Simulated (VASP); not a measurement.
**GdNi: structure and properties in VASP**

Wanted: the relaxed cell of GdNi and its properties. The steps: magnetic order: ferromagnetic, magnetic order: antiferromagnetic within the cell, magnetic order: antiferromagnetic, q = (0, 0, 1/2), magnetic order: antiferromagnetic, q = (1/2, 1/2, 1/2), magnetic order: antiferromagnetic, q = (1/2, 1/2, 0), the orders side by side, full relaxation (PBEsol + U), second relaxation, density, ELF and potential (PBEsol + U), bands along the symmetry lines (PBEsol + U), total and projected DOS (PBEsol + U), band structure (PBEsol + U + SOC), electric field gradients (PBEsol + U) and optical spectrum (PBEsol + U). The start is a cell from a database of measured crystal structures.

Program: VASP 6.6.1. Level of theory: PBEsol, DFT+U (Gd f 7 eV, Ni d 3 eV), spin-polarised from a ferromagnetic start; plane waves and PAW (Gd, Ni), in the first sound run; inputs show where later runs differ. Results are calculated unless marked as measured.

### 1. Set-up

It takes space group Cmcm (No. 63, orthorhombic). Conventional cell: a = 3.778 Å, b = 10.365 Å, c = 4.221 Å, α = 90.00°, β = 90.00°, γ = 90.00°. Gd has 7 Ni at 2.90 to 2.99 Å nearest. Nearest to Ni lie 2 Ni at 2.58 Å and 7 Gd at 2.90 to 2.99 Å. Farther neighbours are not listed.

Coordinates:

```
Gd Ni
1.0
     1.88900   -5.18250    0.00000
     1.88900    5.18250    0.00000
     0.00000    0.00000    4.22100
Gd Ni
2 2
Direct
  0.86000 0.14000 0.25000
  0.14000 0.86000 0.75000
  0.57200 0.42800 0.25000
  0.42800 0.57200 0.75000
```

### 2. Magnetic order: ferromagnetic

The properties of a magnet depend on its order, so a few collinear patterns are compared first on the cell as listed, beginning with all moments parallel. PBEsol restores the gradient expansion of exchange and is tuned for the cells of solids. A Hubbard U penalises fractional filling of the localised shell, which semilocal functionals favour.

The input, INCAR:

```
SYSTEM = GdNi
PREC = Accurate
ENCUT = 450
EDIFF = 1E-06
NELM = 150
ISMEAR = 1
SIGMA = 0.2
LREAL = .FALSE.
ALGO = Normal
GGA = PS
NBANDS = 46
ISPIN = 2
MAGMOM = 7 7 1 1
LDAU = .TRUE.
LDAUTYPE = 2
LDAUL = 3 2
LDAUU = 7 3
LDAUJ = 0 0
LDAUPRINT = 1
LASPH = .TRUE.
LMAXMIX = 6
AMIX = 0.2
BMIX = 1E-04
AMIX_MAG = 0.8
BMIX_MAG = 1E-04
LORBIT = 11
LWAVE = .FALSE.
LCHARG = .FALSE.
KPAR = 8
ISIF = 2
```

The input, POSCAR:

```
GdNi
1.0
    1.8890000000     -5.1825000000      0.0000000000
    1.8890000000      5.1825000000      0.0000000000
    0.0000000000      0.0000000000      4.2210000000
Gd Ni
2 2
Direct
    0.8600000000      0.1400000000      0.2500000000
    0.1400000000      0.8600000000      0.7500000000
    0.5720000000      0.4280000000      0.2500000000
    0.4280000000      0.5720000000      0.7500000000
```

The input, KPOINTS:

```
Automatic mesh
0
Gamma
6 6 5
0 0 0
```

Potentials, in the order of the species: Gd and Ni (PBE family, release 64).

Launch:

```
> mpirun -np 8 vasp_std
```

What it wrote:

```text
[banner, memory and clock lines left out]
running    8 mpi-ranks, on    1 nodes
 distrk:  each k-point on    1 cores,    8 groups
 distr:  one band on    1 cores,    1 groups

 POSCAR found type information on POSCAR GdNi
 POSCAR found :  2 types and       4 ions
|                                                                             |
|           W    W    AA    RRRRR   N    N  II  N    N   GGGG   !!!           |
|           W    W   A  A   R    R  NN   N  II  NN   N  G    G  !!!           |
|           W    W  A    A  R    R  N N  N  II  N N  N  G       !!!           |
|           W WW W  AAAAAA  RRRRR   N  N N  II  N  N N  G  GGG   !            |
|           WW  WW  A    A  R   R   N   NN  II  N   NN  G    G                |
|           W    W  A    A  R    R  N    N  II  N    N   GGGG   !!!           |
|                                                                             |
|     For optimal performance we recommend to set                             |
|       NCORE = 2 up to number-of-cores-per-socket                            |
|     NCORE specifies how many cores store one orbital (NPAR=cpu/NCORE).      |
|     This setting can greatly improve the performance of VASP for DFT.       |
|     The default, NCORE=1 might be grossly inefficient on modern             |
|     multi-core architectures or massively parallel machines. Do your        |
|     Unfortunately you need to use the default for GW and RPA                |
|     calculations (for HF NCORE is supported but not extensively tested      |
|     yet).                                                                   |
|                                                                             |

|                                                                             |
|               ----> ADVICE to this user running VASP <----                  |
|                                                                             |
|     You enforced a specific xc type in the INCAR file but a different       |
|     [... a line on the potential file left out ...]
|     I HOPE YOU KNOW WHAT YOU ARE DOING!                                     |
|                                                                             |

 LDA part: xc-table for (Slater+PW92), standard interpolation
 POSCAR, INCAR and KPOINTS ok, starting setup
 FFT: planning ... GRIDC
 FFT: planning ... GRID_SOFT
 FFT: planning ... GRID
 WAVECAR not read
 entering main loop
       N       E                     dE             d eps       ncg     rms          rms(c)
DAV:   1     0.407459367593E+03    0.40746E+03   -0.17401E+04 11006   0.534E+03
DAV:   2     0.790586047979E+02   -0.32840E+03   -0.27319E+03  9758   0.485E+02
DAV:   3    -0.526597718039E+01   -0.84325E+02   -0.80226E+02  9922   0.196E+02
DAV:   4    -0.181534858979E+02   -0.12888E+02   -0.12708E+02 13282   0.757E+01
DAV:   5    -0.208434769204E+02   -0.26900E+01   -0.26802E+01 14200   0.290E+01    0.639E+01
DAV:   6    -0.324489293369E+02   -0.11605E+02   -0.13325E+01 12060   0.163E+02    0.525E+01
DAV:   7    -0.330766553047E+02   -0.62773E+00   -0.47897E+00 13656   0.307E+01    0.494E+01
DAV:   8    -0.332650308285E+02   -0.18838E+00   -0.24180E+00 13120   0.131E+01    0.367E+01
DAV:   9    -0.337232266346E+02   -0.45820E+00   -0.32968E+00 12768   0.175E+01    0.328E+01
DAV:  10    -0.333477092415E+02    0.37552E+00   -0.45885E+00 12320   0.195E+01    0.757E+00
DAV:  11    -0.331665441965E+02    0.18117E+00   -0.62698E-01 12120   0.753E+00    0.256E+00
DAV:  12    -0.331778090054E+02   -0.11265E-01   -0.10382E-01 13938   0.165E+00    0.326E+00
DAV:  13    -0.331785335375E+02   -0.72453E-03   -0.55755E-03 12706   0.396E-01    0.341E+00
DAV:  14    -0.331787009419E+02   -0.16740E-03   -0.39302E-04 14128   0.129E-01    0.364E+00
DAV:  15    -0.331788269360E+02   -0.12599E-03   -0.34009E-04 12236   0.188E-01    0.282E+00
DAV:  16    -0.331778125652E+02    0.10144E-02   -0.14152E-03 13592   0.391E-01    0.191E+00
DAV:  17    -0.331777043420E+02    0.10822E-03   -0.76269E-04 13568   0.190E-01    0.171E+00
DAV:  18    -0.331775519711E+02    0.15237E-03   -0.23695E-04 13344   0.119E-01    0.125E+00
DAV:  19    -0.331774873314E+02    0.64640E-04   -0.11029E-04 13604   0.772E-02    0.898E-01
DAV:  20    -0.331774606945E+02    0.26637E-04   -0.55783E-05 13900   0.655E-02    0.487E-01
DAV:  21    -0.331774601500E+02    0.54451E-06   -0.38051E-05 13420   0.377E-02    0.208E-01
DAV:  22    -0.331774609768E+02   -0.82677E-06   -0.73138E-06 10372   0.196E-02
   1 F= -.33177461E+02 E0= -.33178631E+02  d E =0.351038E-02  mag=    14.8626
```

Run time: 57 s. Hardware: 8 MPI ranks of Intel Xeon 6975P-C (Granite Rapids), shared host; peak memory 3 GiB; 6 min of CPU time.

Lines that name or quote the potential files are left out of all logs, and their timing lines are given in words.

(Part 1 of 14 ends here.)

[Lines on the potential files, build, host, timing and source positions are cut from VASP's logs without a mark.]

[Logs are printed without paths, hosts, clocks, repeated set-up lines and the standing remarks that a program may print on its own settings, such as how far it seeks lower states.]

[Hosts, paths, dates, database ids (printed as entryN), source tags and the programs' standing remarks are cut or masked in the printed files.]

[A measured line is paired with the nearest computed mode of its activity, which favours agreement.]

[In band tables of VASP the shares of atoms and orbitals are scaled to a sum of 1 inside the atoms' spheres.]
